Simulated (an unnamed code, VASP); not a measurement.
**Cross-check of BeGa between VASP and the unnamed code**

Aim: how closely do two programs agree when they are given the same cell, functional and k mesh? The cell is generated by rule, not measured, and may not be a known phase. The cell is taken from a series of runs on this material, whose earlier steps may have relaxed, scaled, displaced or heated it; both programs get it as it stands.

Main program and level: unnamed code; plane waves, with VASP 6.6.1 beside it; LDA.

The structure was built from a prototype and need not be the compound's stable phase.

## 1. The structure

Symmetry: Pm-3m, No. 221, cubic system. Conventional cell: a = 2.949 Å, b = 2.949 Å, c = 2.949 Å, α = 90.00°, β = 90.00°, γ = 90.00°. Nearest to Be lie 8 Ga at 2.55 Å. Nearest to Ga lie 8 Be at 2.55 Å. Farther neighbours are not listed.

## 2. The unnamed code: relaxation of cell and atoms, LDA

The unnamed code runs on its default PAW (the set named soft_2) files.

The relaxed volume is the usual yardstick between codes: in a stiff, nearly cubic crystal its relative difference is about their pressure difference at one cell divided by the bulk modulus.

Contents of input.yaml:

```yaml
crystal:
  lattice:
    - [2.94914272, 0.0, 0.0]
    - [0.0, 2.94914272, 0.0]
    - [0.0, 0.0, 2.94914272]
  atoms:
    - { symbol: Be, position: [0.0, 0.0, 0.0] }
    - { symbol: Ga, position: [0.5, 0.5, 0.5] }
kpoints:
  mp_grid: { grid: [10, 10, 10] }
hamiltonian:
  xc: lda
scf:
  occupations: { method: gaussian, width: 0.1 }
output:
  forces: true
  stress: true
  eigenvalues: true
  write_density: true
  write_potential: true
  elf: true
  volumetric_format: npy
relax:
  adjacent_minimum: "off"
  f_tol: 0.003
  max_steps: 80
  cell: { stress_tol: 0.03 }
```

Run with:

```bash
dft run input.yaml --threads 4 --pin off --max-ram 8192MiB --backend cpu --events-out ev --progress --plain --runs-dir out
```

Numbers of over 12 decimals in the logs are rounded to 6 here.

What it wrote:

```text
Engine: dft, aarch64-unknown-linux-gnu
Pseudopotentials: kind: paw
Pseudopotential: Be, paw, valence charge 2, recommended cutoff 420 eV (normal), Be.paw
Pseudopotential: Ga, paw, valence charge 13, recommended cutoff 420 eV (normal), Ga.paw
Functional definition: SPW92
  exchange = slater_x
  correlation = pw_c
Crystal: 2 atoms, lattice volume = 25.650 Å³
Basis set: ecut = 420 eV, 485 PW (Γ)
Bands: 12, of which v1, the nominal top of the filled ones, is band 8 counted from 1 (7 counted from 0)
Symmetry: 48 space group operations
Space group: Pm-3m (ITA 221), of the structure as read, at distance tolerance 2.9e-5 Å
k-points: 56 of 1000
Non-local potential: Be, projectors of the file, l = 0: 2, l = 1: 2, l = 2: 1
Non-local potential: Ga, projectors of the file, l = 0: 2, l = 1: 2, l = 2: 3, l = 3: 1
PAW form: soft (Blöchl's): semilocal exchange-correlation on the pseudo side does not see the compensation charge
PAW frozen core: Be, regenerated for the run's functional, and the local potential with it (the file was generated under x = pbe(κ = 0.804, μ = 0.219515), c = pbe(β = 0.066725))
PAW frozen core: Ga, regenerated for the run's functional, and the local potential with it (the file was generated under x = pbe(κ = 0.804, μ = 0.219515), c = pbe(β = 0.066725))
PAW one-centre angular grid: Be, 110 points (default); XC on 64 Gauss nodes
PAW one-centre angular grid: Ga, 590 points (default); XC on 64 Gauss nodes
Initial density: superposition of atomic densities (neutral atoms: chi_scale 0, normalization atom), corrected by the library's trained network
Initial wavefunctions: pseudopotential atomic-orbital guess
Functional: x = slater, c = lda
SCF iter   1: F=—  HF=-3794.353650 eV  |F-HF|=—  |Δ(HF+E_count)|=         —  Δρ=6.10e-3  dr2=8.96e-3  ethr=1.77e-3  ⟨swp⟩=5.1  Hψ=3988  notcnv=0
preconditioner: auto → none  [metal: Δε(μ)=0.058 eV  Ē_g=17.561 eV  σ=0.100 eV  W_gap=0.32  n_scr=6 (ndim 8)  ℏωp=28.4 eV  f_vac=0.000  D(μ)=0.83/eV (n_scr^D=6)  sad-step TF]
SCF iter   2: F=—  HF=-3794.351165 eV  |F-HF|=—  |Δ(HF+E_count)|=   2.49e-3  Δρ=3.76e-3  dr2=2.75e-3  ethr=5.97e-5  ⟨swp⟩=1.0  Hψ=1120  notcnv=0
SCF iter   3: F=—  HF=-3794.350823 eV  |F-HF|=—  |Δ(HF+E_count)|=   3.42e-4  Δρ=2.12e-3  dr2=8.31e-4  ethr=1.83e-5  ⟨swp⟩=2.0  Hψ=946  notcnv=0
SCF iter   4: F=—  HF=-3794.350213 eV  |F-HF|=—  |Δ(HF+E_count)|=   6.10e-4  Δρ=7.11e-4  dr2=9.06e-5  ethr=5.54e-6  ⟨swp⟩=2.1  Hψ=946  notcnv=0
SCF iter   5: F=—  HF=-3794.350157 eV  |F-HF|=—  |Δ(HF+E_count)|=   5.64e-5  Δρ=1.63e-4  dr2=5.98e-6  ethr=6.04e-7  ⟨swp⟩=2.0  Hψ=1069  notcnv=0
SCF iter   6: F=—  HF=-3794.350157 eV  |F-HF|=—  |Δ(HF+E_count)|=   2.20e-7  Δρ=1.61e-4  dr2=4.50e-6  ethr=3.99e-8  ⟨swp⟩=1.0  Hψ=646  notcnv=0
SCF iter   7: F=-3794.350154 eV  HF=-3794.350154 eV  |F-HF|=1.24e-8  |Δ(HF+E_count)|=   2.16e-6  Δρ=8.33e-6  dr2=1.45e-8  ethr=6.67e-10  ⟨swp⟩=7.1  Hψ=4015  notcnv=0
SCF 1 converged in 7 iterations: F = -3794.350154 eV  dr2 = 1.45e-8
  greatest PAW one-centre occupation: 0.995 electrons in one spin orbital (limit 2), on the Ga atom at site 1 (counted from 0), in its partial waves of l = 2
relax step   1: F+E_penalty+E_count = -3794.35015443 eV  Δ(F+E_penalty+E_count) = +0.000e0 eV  max|allowed force component| = 2.221e-29 eV/Å  Δτ_max = 0.0000 Å  P = -3.969 GPa  Ω = 25.650 Å³  (7 SCF iters, dr2 threshold 1.00e-7 eV, accepted)
[...]
relax step   2: F+E_penalty+E_count = -3794.36634401 eV  Δ(F+E_penalty+E_count) = -1.619e-2 eV  max|allowed force component| = 1.440e-29 eV/Å  Δτ_max = 0.0000 Å  P = -0.303 GPa  Ω = 24.508 Å³  energy of the carried Pulay correction = +2.558e-4 eV  (5 SCF iters, dr2 threshold 2.00e-7 eV, accepted)
[...]
relax step   3: F+E_penalty+E_count = -3794.36643947 eV  Δ(F+E_penalty+E_count) = -9.546e-5 eV  max|allowed force component| = 1.726e-30 eV/Å  Δτ_max = 0.0000 Å  P = +0.036 GPa  Ω = 24.418 Å³  energy of the carried Pulay correction = +2.765e-4 eV  (3 SCF iters, dr2 threshold 2.00e-7 eV, accepted)
[...]
relax step   4: F+E_penalty+E_count = -3794.36643850 eV  Δ(F+E_penalty+E_count) = +9.708e-7 eV  max|allowed force component| = 2.030e-30 eV/Å  Δτ_max = 0.0000 Å  P = +0.001 GPa  Ω = 24.427 Å³  energy of the carried Pulay correction = +2.742e-4 eV  (3 SCF iters, dr2 threshold 3.31e-9 eV, accepted)
[...]
relax step   5: F+E_penalty+E_count = -3794.36618665 eV  Δ(F+E_penalty+E_count) = +2.519e-4 eV  max|allowed force component| = 2.095e-30 eV/Å  Δτ_max = 0.0000 Å  P = -0.005 GPa  Ω = 24.427 Å³  stress off target by 4.96e-3 GPa  SCF on the basis re-selected at this cell (its energy is not comparable with the rows above)  (5 SCF iters)
basis re-selected at this cell: Δ(F+E_penalty+E_count) = +2.519e-4 eV, ΔP = -0.006 GPa vs the last step (what re-selecting the basis moved, of the pressure what is left beyond the Pulay correction that the steps carried, after the strain that the cell walked since its last selection, with what the two solves' SCF thresholds leave and, on support functions, any second-order correction that the steps lacked; it is no m [...]
SCF converged after 5 iterations
Free energy (F): -3794.366187 eV
Harris-Foulkes:  -3794.366187 eV  (|F-HF|=3.64e-12)
Internal energy: -3794.362877 eV  (E = F + TS)
E sigma→0 (E₀):  -3794.364532 eV
Entropy (-TS):   -0.003310 eV (-1.655 meV/atom)
Fermi energy:    10.668662 eV
--- Per-component energies (eV) ---
  E_band       = -17.902868
  E_kinetic    = 136.283983
  E_local      = -1879.606811  (includes V_loc(G=0)·N_el)
  E_nonlocal   = 429.513693
  E_hartree    = 893.711391
  E_xc         = -89.231517
  E_vxc        = -80.440080  (∫ρ·V_xc dr)
  E_paw        = -1965.316643  (= ΣΔE_a)
  E_vpaw       = -411.076279  (= ΣTr[D̂ρ^β])
  E_aug_tail   = -0.000136  (compensation charges beyond the density's cutoff)
  E_ewald      = -1321.475605
  E_core_change = 1.758767  (= ΣΔE_core)
  E_smearing   = -0.003310  (= −TS)
  E_closure    = -0.000000  (closes the sum)
  Σ components = -3794.366187   (vs F -3794.366187, Δ=0.00e0)
--- Forces (eV/Å), atoms counted from 1 ---
  atom   1  Be    -0.00000000     0.00000000    -0.00000000
  atom   2  Ga    -0.00000000    -0.00000000    -0.00000000
  max |Σ_I F_I| component: 4.22e-30 eV/Å
--- Stress (GPa, compression-positive) ---
       -0.004965       0.000000       0.000000
        0.000000      -0.004965       0.000000
        0.000000       0.000000      -0.004965
  P = ⅓ Tr σ = -0.0050 GPa (-0.050 kbar)
--- Band table (eV; the first three rows and the last of 56) ---
  k-point 0: bands = [... 4 lower, -4.4648, -1.7045, 13.0379, 13.0379, 13.0379, 18.0888, 18.0888, 19.1052]
  k-point 1: bands = [... 4 lower, -4.4638, -1.5397, 11.6143, 13.2271, 13.2271, 18.2448, 18.8446, 20.0083]
  k-point 2: bands = [... 4 lower, -4.4612, -1.0416, 9.1915, 13.7874, 13.7874, 18.7142, 19.0694, 22.5295]
  k-point 55: bands = [... 4 lower, -4.3281, 10.6459, 10.6459, 10.6459, 10.8994, 10.9059, 10.9059, 10.9059]
--- Relaxed structure (4 steps of the walk, 4 accepted, 1 SCFs on fresh bases) ---
  F+E_penalty+E_count = -3794.36618665 eV   max|allowed force component| = 2.095e-30 eV/Å   (the final SCF, on the basis selected at the relaxed cell)
  cell:  # Å, volume = 24.4274 Å³
    - [2.901520, 0, 0]
    - [0, 2.901520, 0]
    - [0, 0, 2.901520]
  atoms:
    - { symbol: Be, position: [0, 0, 0] }
    - { symbol: Ga, position: [0.5, 0.5, 0.5] }
```

It took 1.6 s on 4 threads of Arm Neoverse V2, shared host; peak memory 0.3 GiB.

## 3. VASP: relaxation of cell and atoms, LDA

The same cell, functional (in two slightly different forms), mesh and smearing now go to VASP, with its own data sets.

Lines of VASP's logs that name or quote its potential files are left out.

Contents of INCAR:

```
PREC     = Accurate       # precision mode
ENCUT    = 600            # plane-wave cutoff, eV
EDIFF    = 1E-7           # SCF threshold, eV
ISMEAR   = 0              # smearing method
SIGMA    = 0.1            # smearing width, eV
LREAL    = F              # projectors in reciprocal space
LASPH    = T              # aspherical terms in the spheres
NELM     = 100            # most SCF steps
ALGO     = Normal         # electronic algorithm
ISIF     = 3              # what is computed and relaxed
LWAVE    = F              # write WAVECAR
LCHARG   = F              # write CHGCAR
GGA      = CA             # functional
IBRION   = 2              # ionic algorithm
NSW      = 100            # ionic steps
EDIFFG   = -0.003         # ionic threshold
```

Contents of POSCAR:

```
BeGa
1.0
    2.9491427200      0.0000000000      0.0000000000
    0.0000000000      2.9491427200      0.0000000000
    0.0000000000      0.0000000000      2.9491427200
Be Ga
1 1
Direct
    0.0000000000      0.0000000000      0.0000000000
    0.5000000000      0.5000000000      0.5000000000
```

Contents of KPOINTS:

```
Automatic mesh
0
Gamma
  10 10 10
```

Potentials, in the order of the species: Be and Ga_d (LDA family, release 64).

Run with:

```bash
mpirun -np 1 vasp_std > vasp.out
```

What it wrote:

```text
[banner, memory and clock lines left out]
POSCAR found type information on POSCAR BeGa
 POSCAR found :  2 types and       2 ions
 LDA part: xc-table for (Slater(with rela. corr.)+CA(PZ))
 , standard interpolation
 POSCAR, INCAR and KPOINTS ok, starting setup
 FFT: planning ... GRIDC
 FFT: planning ... GRID_SOFT
 FFT: planning ... GRID
 WAVECAR not read
 entering main loop
N       E                     dE             d eps       ncg     rms          rms(c)
DAV:   1     0.506551661111E+02    0.50655E+02   -0.84306E+03  1235   0.242E+03
DAV:   2    -0.471704826676E+01   -0.55372E+02   -0.53363E+02  1271   0.297E+02
DAV:   3    -0.702587758392E+01   -0.23088E+01   -0.22250E+01  1445   0.548E+01
DAV:   4    -0.705352182207E+01   -0.27644E-01   -0.27322E-01  1465   0.599E+00
DAV:   5    -0.705388207770E+01   -0.36026E-03   -0.36005E-03  1480   0.651E-01    0.148E+00
DAV:   6    -0.695926570594E+01    0.94616E-01   -0.19803E-01  1754   0.999E+00    0.661E-01
DAV:   7    -0.694474101877E+01    0.14525E-01   -0.19475E-02  1882   0.180E+00    0.250E-01
DAV:   8    -0.694230222720E+01    0.24388E-02   -0.21035E-03  1489   0.840E-01    0.463E-02
DAV:   9    -0.694227203805E+01    0.30189E-04   -0.41427E-04  1541   0.155E-01    0.707E-03
DAV:  10    -0.694228012029E+01   -0.80822E-05   -0.10100E-04  1404   0.240E-02    0.121E-03
DAV:  11    -0.694228225084E+01   -0.21305E-05   -0.21832E-05  1468   0.657E-03    0.279E-04
DAV:  12    -0.694228456258E+01   -0.23117E-05   -0.23084E-05   826   0.113E-03    0.923E-05
DAV:  13    -0.694228471801E+01   -0.15543E-06   -0.15665E-06   780   0.705E-04    0.753E-05
DAV:  14    -0.694228472501E+01   -0.69990E-08   -0.75864E-08   729   0.280E-04
   1 F= -.69422847E+01 E0= -.69402252E+01  d E =-.694228E+01
[...]
2 F= -.69564492E+01 E0= -.69547621E+01  d E =-.141645E-01
[...]
3 F= -.69564809E+01 E0= -.69548069E+01  d E =-.141962E-01
[...]
4 F= -.69564801E+01 E0= -.69548015E+01  d E =-.141954E-01
[...]
5 F= -.69564802E+01 E0= -.69548016E+01  d E =-.902946E-07
       N       E                     dE             d eps       ncg     rms          rms(c)
DAV:   1    -0.695648069198E+01   -0.45444E-06   -0.24334E-06  1256   0.349E-02    0.267E-03
DAV:   2    -0.695648051947E+01    0.17252E-06   -0.31748E-07  1193   0.139E-02    0.120E-03
DAV:   3    -0.695648047883E+01    0.40638E-07   -0.28840E-08   634   0.402E-03
   6 F= -.69564805E+01 E0= -.69548021E+01  d E =-.348022E-06
[... lines that VASP prints between these steps are left out, but for these:]
 ZBRENT: interpolating
 ZBRENT: accuracy reached
 ZBRENT: can't locate minimum, use default step
 reached required accuracy - stopping structural energy minimisation
```

Parts of OUTCAR (step 3):

```text
 ion  position               nearest neighbor table
   1  0.000  0.000  0.000-   2 2.55   2 2.55   2 2.55   2 2.55   2 2.55   2 2.55   2 2.55   2 2.55

   2  0.500  0.500  0.500-   1 2.55   1 2.55   1 2.55   1 2.55   1 2.55   1 2.55   1 2.55   1 2.55

----------------------------------------------------------------------------------------

  volume of cell :      25.6500

  direct lattice vectors                    reciprocal lattice vectors
     2.949142720  0.000000000  0.000000000     0.339081589  0.000000000  0.000000000
     0.000000000  2.949142720  0.000000000     0.000000000  0.339081589  0.000000000
     0.000000000  0.000000000  2.949142720     0.000000000  0.000000000  0.339081589

 Following reciprocal coordinates:
            Coordinates               Weight
  0.000000  0.000000  0.000000      1.000000
  0.100000  0.000000  0.000000      6.000000
  0.200000  0.000000  0.000000      6.000000
  0.300000  0.000000  0.000000      6.000000
  0.400000  0.000000  0.000000      6.000000
  0.500000  0.000000  0.000000      3.000000
  0.100000  0.100000  0.000000     12.000000
  0.200000  0.100000  0.000000     24.000000
  0.300000  0.100000  0.000000     24.000000
  0.400000  0.100000  0.000000     24.000000
  0.500000  0.100000  0.000000     12.000000
  0.200000  0.200000  0.000000     12.000000
  0.300000  0.200000  0.000000     24.000000
  0.400000  0.200000  0.000000     24.000000
  0.500000  0.200000  0.000000     12.000000
  0.300000  0.300000  0.000000     12.000000
  0.400000  0.300000  0.000000     24.000000
  0.500000  0.300000  0.000000     12.000000
  0.400000  0.400000  0.000000     12.000000
  0.500000  0.400000  0.000000     12.000000
  0.500000  0.500000  0.000000      3.000000
  0.100000  0.100000  0.100000      8.000000
  0.200000  0.100000  0.100000     24.000000
  0.300000  0.100000  0.100000     24.000000
 [... further k-points ...]
   k-points           NKPTS =     56   k-points in BZ     NKDIM =     56   number of bands    NBANDS=     11
[...]
band No.  band energies     occupation
      1      -8.3333      2.00000
      2      -8.2708      2.00000
      3      -8.1007      2.00000
      4      -8.0849      2.00000
      5      -8.0535      2.00000
      6      -4.3983      2.00000
      7       5.7813      2.00000
      8       8.8555      0.00000
      9      10.4136      0.00000
     10      15.4196      0.00000
     11      16.6720      0.00000

 k-point     9 :       0.3000    0.1000    0.0000
  band No.  band energies     occupation
      1      -8.3231      2.00000
      2      -8.2061      2.00000
      3      -8.1383      2.00000
      4      -8.1193      2.00000
      5      -8.0499      2.00000
      6      -3.5687      2.00000
      7       3.4337      2.00000
      8       9.7201      0.00000
      9      11.3085      0.00000
     10      15.4036      0.00000
     11      16.5970      0.00000

 k-point    10 :       0.4000    0.1000    0.0000
  band No.  band energies     occupation
      1      -8.3150      2.00000
      2      -8.1684      2.00000
      3      -8.1568      2.00000
      4      -8.1468      2.00000
      5      -8.0470      2.00000
      6      -2.4496      2.00000
      7       1.3676      2.00000
      8      10.9045      0.00000
      9      12.4776      0.00000
     10      14.0513      0.00000
     11      16.3317      0.00000

 k-point    11 :       0.5000    0.1000    0.0000
  band No.  band energies     occupation
      1      -8.3119      2.00000
      2      -8.1798      2.00000
      3      -8.1573      2.00000
      4      -8.1386      2.00000
      5      -8.0459      2.00000
      6      -1.5444      2.00000
      7       0.1426      2.00000
      8      12.1885      0.00000
      9      12.5830      0.00000
     10      13.3904      0.00000
     11      15.1499      0.00000

 [... further k-points ...]

------------------------ aborting loop because EDIFF is reached ----------------------------------------

  FORCE on cell =-STRESS in cart. coord.  units (eV):
  Direction    XX          YY          ZZ          XY          YZ          ZX
  --------------------------------------------------------------------------------------
  augment   122.33893   122.33893   122.33893     0.00000    -0.00000     0.00000
  -------------------------------------------------------------------------------------
  Total       -0.0024916     -0.0024916     -0.0024916     -0.0000000      0.0000000      0.0000000
  in kB       -0.1628596     -0.1628596     -0.1628596     -0.0000000      0.0000000      0.0000000
  external PRESSURE =      -0.1628596 kB  Pullay stress =       0.0000000 kB

 VOLUME and BASIS-vectors are now :
 -----------------------------------------------------------------------------
  energy-cutoff  :      600.00
  volume of cell :       24.51
      direct lattice vectors                 reciprocal lattice vectors
     2.904842958  0.000000000 -0.000000000     0.344252689  0.000000000 -0.000000000
    -0.000000000  2.904842958 -0.000000000    -0.000000000  0.344252689 -0.000000000
     0.000000000  0.000000000  2.904842958     0.000000000  0.000000000  0.344252689

 POSITION                                       TOTAL-FORCE (eV/Angst)
 -----------------------------------------------------------------------------------
      0.00000      0.00000      0.00000        -0.000000      0.000000      0.000000
      1.45242      1.45242      1.45242         0.000000     -0.000000      0.000000
 -----------------------------------------------------------------------------------
    total drift:                                0.000000     -0.000000     -0.000000

  FREE ENERGIE OF THE ION-ELECTRON SYSTEM (eV)
  ---------------------------------------------------
  free  energy   TOTEN  =        -6.9564804788 eV

  energy  without entropy=       -6.9531236214  energy(sigma->0) =       -6.95480205

 reached required accuracy - stopping structural energy minimisation

[... 13 further parts left out ...]
```

## 4. Differences

Known differences besides the potentials themselves: the two LDA forms differ slightly; the cutoff is 420 eV in the unnamed code and 600 eV in VASP; VASP's log shows a relativistic correction to its local exchange, the unnamed code's none; the unnamed code adds a Pulay correction to the stress that steers its cell, VASP none. Total energies have different zeros and are not compared.

Both answers:

```csv
quantity,unnamed code,VASP,difference
volume (Å³),24.43,24.51,-0.34 %
"edge a after relaxation, in the typed setting (Å)",2.901,2.905,-0.11 %
```

## 5. Outcome

* difference in volume (relaxation of cell and atoms, LDA): -0.34 %

**Reading.** The difference in volume is -0.34 % (relaxation of cell and atoms, LDA), within the 1.2 % picked in this series as the mark of a large difference, as far as the stopping tolerances let one tell. How closely two codes agree says nothing of how well the functional describes the real material.

[Lines on the potential files, build, host, timing and source positions are cut from VASP's logs without a mark.]

[Logs are printed without paths, hosts, clocks, repeated set-up lines and the standing remarks that a program may print on its own settings, such as how far it seeks lower states.]

[Hosts, paths, dates, database ids (printed as entryN), source tags and the programs' standing remarks are cut or masked in the printed files.]

[VASP runs that did not converge can be left out without a line of their own.]
